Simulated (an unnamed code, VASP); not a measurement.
# SbRu16: VASP beside the unnamed code

One calculation is typed for both programs; each brings its own data sets. How far apart do they land? Of the first pair: The structure shown is the start of the unnamed-code relaxation below; VASP solves that cell, so the two are compared at the walk's first step.

Program: the unnamed code. Level of theory: plane waves, with VASP 6.6.1 beside it; PBE. Results are calculated unless marked as measured.

## (1) The structure

The cell holds 17 atoms: 1 Sb and 16 Ru. Its edges and angles: a = 5.440 Å, b = 5.440 Å, c = 23.170 Å, α = 90.0°, β = 90.0°, γ = 60.0°. It derives from Ru. As first built, before any earlier steps moved the atoms or strained the cell (in the runner's words): kind adsorbate; added Sb; site hcp; coverage_ml 0.25; cell 2x2; faces one. Vacuum lies along c.

## (2) the unnamed code: relaxation, PBE

The unnamed code runs on its PAW soft_1 files.

The two programs are compared at the cell with which this relaxation starts, whose forces are those of its first step.

Input file input.yaml:

```yaml
crystal:
  lattice:
    - [5.44, 0.0, 0.0]
    - [2.72, 4.7111781966, 0.0]
    - [0.0, 0.0, 23.17]
  atoms:
    - { symbol: Sb, position: [0.336286475, 0.333333333, 0.676305568] }
    - { symbol: Ru, position: [0.0, 0.0, 0.600776867] }
    - { symbol: Ru, position: [0.5, 0.0, 0.600776867] }
    - { symbol: Ru, position: [0.0, 0.5, 0.600776867] }
    - { symbol: Ru, position: [0.5, 0.5, 0.600776867] }
    - { symbol: Ru, position: [0.833333333, 0.333333333, 0.508416055] }
    - { symbol: Ru, position: [0.333333333, 0.333333333, 0.508416055] }
    - { symbol: Ru, position: [0.833333333, 0.833333333, 0.508416055] }
    - { symbol: Ru, position: [0.333333333, 0.833333333, 0.508416055] }
    - { symbol: Ru, position: [0.0, 0.0, 0.416055244] }
    - { symbol: Ru, position: [0.5, 0.0, 0.416055244] }
    - { symbol: Ru, position: [0.0, 0.5, 0.416055244] }
    - { symbol: Ru, position: [0.5, 0.5, 0.416055244] }
    - { symbol: Ru, position: [0.833333333, 0.333333333, 0.323694432] }
    - { symbol: Ru, position: [0.333333333, 0.333333333, 0.323694432] }
    - { symbol: Ru, position: [0.833333333, 0.833333333, 0.323694432] }
    - { symbol: Ru, position: [0.333333333, 0.833333333, 0.323694432] }
kpoints:
  mp_grid: { grid: [6, 6, 1] }
scf:
  occupations: { method: fermi_dirac, width: 0.05 }
  n_extra_bands: 14
hamiltonian:
  xc: pbe
  pseudopotentials: { kind: paw, paw: { folder: soft_1 } }
output:
  forces: true
  write_potential: true
  volumetric_format: []
efield:
  axis: 3
  dipole_correction: true
relax:
  f_tol: 0.03
  max_steps: 45
  constraints: [{ sites: [9, 10, 11, 12, 13, 14, 15, 16] }]
```

Launch:

```console
$ dft run input.yaml --threads 8 --pin off --max-ram 40960MiB --backend cuda --events-out ev --progress --plain --runs-dir out
```

Numbers of over 12 decimals in the logs are rounded to 6 here.

Log:

```text
The last accepted step is kept in <dir> (removed where the run ends without a failure and the disk answers)
scf.n_extra_bands = 14 over 136 filled bands (N_el = 271.0): the run solves 150 bands
Engine: dft, aarch64-unknown-linux-gnu
Pseudopotentials: kind: paw
Pseudopotential: Sb, paw, valence charge 15, recommended cutoff 420 eV (normal), soft_1/Sb.paw
Pseudopotential: Ru, paw, valence charge 16, recommended cutoff 420 eV (normal), soft_1/Ru.paw
Functional definition: PBE
  parameter kappa = 0.804
  parameter beta = 0.066725
  exchange = pbe_x(kappa = kappa, mu = beta*pi^2/3)
  correlation = pbe_c(beta = beta)
concurrent solve slots: 7 of 8 are kept, ahead of what memory takes: no pass of the eigensolver takes more rounds on 7
[...]
Crystal: 17 atoms, lattice volume = 593.820 Å³
Basis set: ecut = 420 eV, 11531 PW (Γ), exchange–correlation on 80×80×320 points (8 copies of the dense FFT grid, shifted against one another)
Bands: 150, of which v1, the nominal top of the filled ones, is band 136 counted from 1 (135 counted from 0)
Symmetry: 1 space group operations
Space group: P1 (ITA 1), of the structure as read, at distance tolerance 8.4e-5 Å
k-points: 20 of 36 (time reversal used)
Non-local potential: Sb, projectors of the file, l = 0: 2, l = 1: 2, l = 2: 2, l = 3: 1
Non-local potential: Ru, projectors of the file, l = 0: 3, l = 1: 2, l = 2: 2, l = 3: 1
PAW form: soft (Blöchl's): semilocal exchange-correlation on the pseudo side does not see the compensation charge
PAW one-centre angular grid: Sb, 590 points (default); XC on 64 Gauss nodes
PAW one-centre angular grid: Ru, 590 points (default); XC on 64 Gauss nodes
Initial density: superposition of atomic densities (neutral atoms: chi_scale 0, normalization atom)
Initial wavefunctions: pseudopotential atomic-orbital guess
[...]
Functional: x = pbe(κ = 0.804, μ = 0.219515), c = pbe(β = 0.066725)
SCF iter   1: F=—  HF=-100546.267136 eV  |F-HF|=—  |Δ(HF+E_count)|=         —  Δρ=7.17e-2  dr2=4.97e1  ethr=3.10e-3  p=0.000 e·Å  D=8.89e-7 V/Å  ΔV_dip=-0.00 eV  dr2_dipole=5.02e0  V_vac-E_F(+/−)=5.95/5.95 eV  ⟨swp⟩=7.5  Hψ=12907  notcnv=0
efield: sawtooth ramp at fractional position 0.9500 (placed from the atoms, in the widest stretch of the axis that holds none; the zero of the levels goes with the place), width 0.1000; the density the first Hamiltonian is built on has a dipole p = 0.000 e·Å; the dipole correction subtracts the counter field D = 8.89e-7 V/Å, which shifts the + side's vacuum level by -0.00 eV against the − side's; the planar-averaged density in the ramp window peaks in size at 2.5e-6 e/Å³
preconditioner: auto → LDOS  [metal: Δε(μ)=0.028 eV  Ē_g=4.198 eV  σ=0.050 eV  W_gap=0.14  n_scr=136 (ndim 8)  ℏωp=17.6 eV  f_vac=0.528  D(μ)=19.26/eV (n_scr^D=136)  β→1.0]
SCF iter   2: F=—  HF=-100546.909706 eV  |F-HF|=—  |Δ(HF+E_count)|=   6.43e-1  Δρ=7.29e-2  dr2=3.60e1  ethr=3.10e-3  p=0.058 e·Å  D=1.78e-2 V/Å  ΔV_dip=-0.41 eV  dr2_dipole=3.19e-1  V_vac-E_F(+/−)=4.81/5.23 eV  ⟨swp⟩=4.0  Hψ=8409  notcnv=0  defer=2
[...]
SCF iter   8: F=-100535.970861 eV  HF=-100535.970865 eV  |F-HF|=4.71e-6  |Δ(HF+E_count)|=   1.83e-5  Δρ=4.39e-5  dr2=2.00e-5  ethr=8.30e-9  p=0.058 e·Å  D=1.77e-2 V/Å  ΔV_dip=-0.41 eV  dr2_dipole=4.20e-7  V_vac-E_F(+/−)=4.69/5.10 eV  ⟨swp⟩=14.0  Hψ=34444  notcnv=0
SCF 1 converged in 8 iterations: F = -100535.970861 eV  dr2 = 2.00e-5
  greatest PAW one-centre occupation: 1.000 electrons in one spin orbital (limit 2), on the Ru atom at site 4 (counted from 0), in its partial waves of l = 0
relax step   1: F+E_penalty+E_count = -100535.97086055 eV  Δ(F+E_penalty+E_count) = +0.000e0 eV  max|allowed force component| = 8.593e0 eV/Å  Δτ_max = 0.0000 Å  (8 SCF iters, dr2 threshold 2.25e-5 eV, accepted)
[...]
relax step   2: F+E_penalty+E_count = -100537.43230305 eV  Δ(F+E_penalty+E_count) = -1.461e0 eV  max|allowed force component| = 1.605e0 eV/Å  Δτ_max = 0.1948 Å  (6 SCF iters, dr2 threshold 1.00e-4 eV, accepted)
[...]
relax step   3: F+E_penalty+E_count = -100537.52851758 eV  Δ(F+E_penalty+E_count) = -9.621e-2 eV  max|allowed force component| = 2.199e-1 eV/Å  Δτ_max = 0.1545 Å  (5 SCF iters, dr2 threshold 1.00e-4 eV, accepted)
[...]
relax step   4: F+E_penalty+E_count = -100537.53610716 eV  Δ(F+E_penalty+E_count) = -7.590e-3 eV  max|allowed force component| = 4.187e-2 eV/Å  Δτ_max = 0.0353 Å  (5 SCF iters, dr2 threshold 3.02e-6 eV, accepted)
[...]
relax step   5: F+E_penalty+E_count = -100537.53641745 eV  Δ(F+E_penalty+E_count) = -3.103e-4 eV  max|allowed force component| = 8.343e-3 eV/Å  Δτ_max = 0.0053 Å  (6 SCF iters, accepted)
[...]
SCF converged after 6 iterations
[...]
k-point 2: bands = ["-66.9767", "-66.9119", "-66.8825", "-66.8729", "-66.8664", "-66.8370", "-66.8193", "-66.8188", "-66.5688", "-66.5152", "-66.4877", "-66.4863", "-66.4543", "-66.4073", "-66.3843", "-66.3828", "-37.2936", "-37.2731", "-37.2660", "-37.2406", "-37.2287", "-37.2076", "-37.1914", "-37.0280", "-37.0159", "-37.0036", "-36.9452", "-36.9112", "-36.9015", "-36.8747", "-36.8385", "-36.8335", "-36.7800", "- [...]
  k-point 19: bands = ["-66.9525", "-66.9356", "-66.8809", "-66.8664", "-66.8576", "-66.8546", "-66.8193", "-66.8189", "-66.5567", "-66.5271", "-66.4879", "-66.4862", "-66.4316", "-66.4301", "-66.3843", "-66.3828", "-37.2436", "-37.2318", "-37.2287", "-37.2144", "-37.1918", "-37.1909", "-37.0653", "-37.0566", "-37.0428", "-37.0227", "-36.9114", "-36.8925", "-36.8657", "-36.8657", "-36.8605", "-36.8472", "-36.8426", " [...]
--- Relaxed structure (5 steps of the walk, 5 accepted, 0 SCFs on fresh bases) ---
  F+E_penalty+E_count = -100537.53641745 eV   max|allowed force component| = 8.343e-3 eV/Å
  atoms:
    - { symbol: Sb, position: [0.333472, 0.333331, 0.689925] }
    - { symbol: Ru, position: [5.0481722443979885e-6, -2.2998989343635347e-8, 0.598026] }
    - { symbol: Ru, position: [0.508133, -0.016263, 0.599680] }
    - { symbol: Ru, position: [-0.016207, 0.508104, 0.599683] }
    - { symbol: Ru, position: [0.508159, 0.508157, 0.599677] }
    - { symbol: Ru, position: [0.833148, 0.333710, 0.508192] }
    - { symbol: Ru, position: [0.333332, 0.333334, 0.508897] }
    - { symbol: Ru, position: [0.833148, 0.833144, 0.508196] }
    - { symbol: Ru, position: [0.333713, 0.833145, 0.508189] }
    - { symbol: Ru, position: [0.0, 0.0, 0.416055244] }
    - { symbol: Ru, position: [0.5, 0.0, 0.416055244] }
    - { symbol: Ru, position: [0.0, 0.5, 0.416055244] }
    - { symbol: Ru, position: [0.5, 0.5, 0.416055244] }
    - { symbol: Ru, position: [0.833333, 0.333333333, 0.323694432] }
    - { symbol: Ru, position: [0.333333333, 0.333333333, 0.323694432] }
    - { symbol: Ru, position: [0.833333, 0.833333333, 0.323694432] }
    - { symbol: Ru, position: [0.333333, 0.833333333, 0.323694432] }
```

It took 6 s on 1 × NVIDIA GB200 with 8 threads of Arm Neoverse V2, shared host; peak memory 1.4 GiB.

(Continued in part 2 of 3.)

[Lines on the potential files, build, host, timing and source positions are cut from VASP's logs without a mark.]

[Logs are printed without paths, hosts, clocks, repeated set-up lines and the standing remarks that a program may print on its own settings, such as how far it seeks lower states.]

[Hosts, paths, dates, database ids (printed as entryN), source tags and the programs' standing remarks are cut or masked in the printed files.]

[VASP runs that did not converge can be left out without a line of their own.]
